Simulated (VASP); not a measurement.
These are PBE GGA, VASP's PBE PAW potentials (set 64) (plane waves; VASP 6.6.1) values and carry that method's errors.

The input files of a VASP run:

### POSCAR
```
PbSe
1.0
  0.0000000000   3.0908250000   3.0908250000
  3.0908250000   0.0000000000   3.0908250000
  3.0908250000   3.0908250000   0.0000000000
Pb Se
1 1
direct
 -0.0119600000   0.0144340000  -0.0027270000
  0.5119600000   0.4855660000   0.5027270000
```

KPOINTS:
```
Regular mesh
0
Gamma
6 6 6
0.5 0.5 0.5
```

**INCAR**
```
# general
SYSTEM  = PbSe
PREC    = Accurate
ENCUT   = 300
LREAL   = .False.   # projection in real space or not
LASPH   = .True.

# electronic loop
EDIFF   = 1E-6
NELM    = 100   # most electronic steps
ALGO    = Normal   # blocked Davidson
LMAXMIX = 4

# smearing
ISMEAR  = 0   # Gaussian
SIGMA   = 0.05   # width (eV)

# functional
GGA     = PE   # PBE

# ions
ISIF    = 2   # forces and stress, cell fixed

# output
LWAVE   = .False.
LCHARG  = .False.
```

POTCAR, in this order: Pb_d Se (PBE.64 set). Program: vasp_std.

The resulting files:

**OSZICAR**
```
       N       E                     dE             d eps       ncg     rms          rms(c)
DAV:   1     0.131542451926E+03    0.13154E+03   -0.72304E+03 12272   0.958E+02
DAV:   2     0.609082432249E+00   -0.13093E+03   -0.12824E+03 13578   0.297E+02
DAV:   3    -0.833859784544E+01   -0.89477E+01   -0.88634E+01 15230   0.834E+01
DAV:   4    -0.849145871710E+01   -0.15286E+00   -0.15282E+00 13652   0.140E+01
DAV:   5    -0.849636238444E+01   -0.49037E-02   -0.49036E-02 15472   0.214E+00    0.277E+00
DAV:   6    -0.819136748097E+01    0.30499E+00   -0.81318E-01 17290   0.668E+00    0.156E+00
DAV:   7    -0.818656797122E+01    0.47995E-02   -0.13062E-01 13170   0.195E+00    0.852E-01
DAV:   8    -0.819001312762E+01   -0.34452E-02   -0.13967E-02 12906   0.151E+00    0.143E-01
DAV:   9    -0.818963303649E+01    0.38009E-03   -0.25951E-03 18696   0.562E-01    0.574E-02
DAV:  10    -0.818971152364E+01   -0.78487E-04   -0.21910E-04 12738   0.112E-01    0.200E-02
DAV:  11    -0.818972039715E+01   -0.88735E-05   -0.71515E-05 14370   0.949E-02    0.780E-03
DAV:  12    -0.818972051811E+01   -0.12096E-06   -0.44368E-06 15102   0.164E-02
   1 F= -.81897205E+01 E0= -.81897205E+01  d E =-.254145E-11
```

**OUTCAR**
```
------------------------ aborting loop because EDIFF is reached ----------------------------------------
  FORCE on cell =-STRESS in cart. coord.  units (eV):
  Direction    XX          YY          ZZ          XY          YZ          ZX
  --------------------------------------------------------------------------------------
  Total        0.2633455      0.3041580      0.1952868     -0.0236563     -0.0049783      0.0039262
  in kB        7.1446876      8.2519496      5.2982238     -0.6418065     -0.1350625      0.1065192
  external PRESSURE =       6.8982870 kB  Pullay stress =       0.0000000 kB
  volume of cell :       59.05
      direct lattice vectors                 reciprocal lattice vectors
     0.000000000  3.090825000  3.090825000    -0.161769107  0.161769107  0.161769107
     3.090825000  0.000000000  3.090825000     0.161769107 -0.161769107  0.161769107
     3.090825000  3.090825000  0.000000000     0.161769107  0.161769107 -0.161769107
  FREE ENERGIE OF THE ION-ELECTRON SYSTEM (eV)
  ---------------------------------------------------
  free  energy   TOTEN  =        -8.1897205181 eV

  energy  without entropy=       -8.1897205181  energy(sigma->0) =       -8.18972052
```
(Selected blocks of OUTCAR.)

At this cut-off the stress carries a Pulay error, which pulls relaxed volumes low.

The structure comes from a computed database's PbSe entry; how it stands against other phases isn't given here. The cell was not relaxed at this level, atoms are displaced from their ideal sites.
